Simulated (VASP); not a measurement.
Data:

```
Cr
1.0
    2.78867     0.00000     0.00000
    0.00000     2.78867     0.00000
    0.00000     0.00000     2.78867
Cr
2
Direct
  0.00000   0.00000   0.00000
  0.50000   0.50000   0.50000
```

Method: LDA (Ceperley-Alder, Perdew-Zunger), VASP's LDA PAW potentials (set 64) (plane waves; VASP). Numerical set-up: 500 eV cut-off, 13×13×13 Γ-centred mesh, first-order Methfessel-Paxton smearing of 0.10 eV, potentials Cr_pv.

**Question.** The ions, cell shape and volume at an external pressure of 5.0 GPa are relaxed. Which structure does the run end with?

**Answer.** 
```
Cr
1.0
    2.77400     0.00000     0.00000
    0.00000     2.77400     0.00000
    0.00000     0.00000     2.77400
Cr
2
Cartesian
  0.00000   0.00000   0.00000
  1.38700   1.38700   1.38700
```
Space group Im-3m (229), at a tolerance of 0.03 Å.

**Question.** How do energy and volume change from the first to the last step?

**Answer.** The energy (σ→0) changes by +2.6 meV/atom and the volume by -1.6 %, in 3 ionic steps.

| step | E(σ→0) (eV) | max force (eV/Å) | pressure (GPa) | volume (Å³) |
|---|---|---|---|---|
| 1 | -21.2548 | 0.000 | -0.22 | 21.69 |
| 2 | -21.1986 | 0.000 | 17.29 | 20.60 |
| 3 | -21.2497 | 0.000 | 4.86 | 21.35 |

The crystal is non-magnetic bcc Cr in its two-atom cubic cell. This run relaxes it under an external pressure of 5 GPa. Symmetry was kept, so distortions that lower it aren't found. The run is not spin-polarised, so no magnetic state was tried.
